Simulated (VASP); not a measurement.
Here is a VASP 6.6.1 calculation.

The input POSCAR:

```
IrS
1.0
    0.0000000000      2.6721059400      2.6721059400
    2.6721059400      0.0000000000      2.6721059400
    2.6721059400      2.6721059400      0.0000000000
Ir S
1 1
Direct
    0.0000000000      0.0000000000      0.0000000000
    0.5000000000      0.5000000000      0.5000000000
```

INCAR.step1

```
PREC = Accurate
ENCUT = 520
EDIFF = 1E-5
ISMEAR = -1
SIGMA = 0.05
LREAL = F
LASPH = T
NELM = 100
ALGO = Normal
ISIF = 2
LWAVE = T
LCHARG = F
GGA = PE
```

The input INCAR.step2:

```
PREC = Accurate
ENCUT = 520
EDIFF = 1E-6
ISMEAR = -1
SIGMA = 0.05
LREAL = F
LASPH = T
NELM = 100
ALGO = Normal
ISIF = 2
LWAVE = F
LCHARG = F
GGA = PE
LHFCALC = T
HFSCREEN = 0.1
AEXX = 0.25
PRECFOCK = Fast
ISTART = 1
```

Contents of KPOINTS:

```
regular mesh
0
Gamma
  5 5 5
```

Potentials or basis: VASP PAW PBE potentials, release 64 (Ir, S).

Launch:

```sh
$ cat potpaw_PBE.64/Ir/POTCAR potpaw_PBE.64/S/POTCAR > POTCAR
$ cp INCAR.step1 INCAR
$ mpirun -np 1 vasp_std > vasp.out
$ cp INCAR.step2 INCAR
$ mpirun -np 1 vasp_std > vasp.out
```

What does it give for the pressure?

-27.2 GPa.

What does it give for the band gap on the k mesh?

None (metal or under the smearing width).

Caveat: the k mesh is coarse (spacing up to 0.41 Å⁻¹), so the values aren't converged, least of all with exact exchange; the PAW data sets were made with another functional, which shifts forces and pressure a little. The run has no spin-orbit coupling, so splittings on Ir are missing.

The HSE(alpha single point behind this (2 atoms in its input) needed 12 min of wall time on one MPI rank of Intel Xeon Platinum 8259CL (Skylake/Cascade Lake). The host was shared with other jobs, which can slow a run.
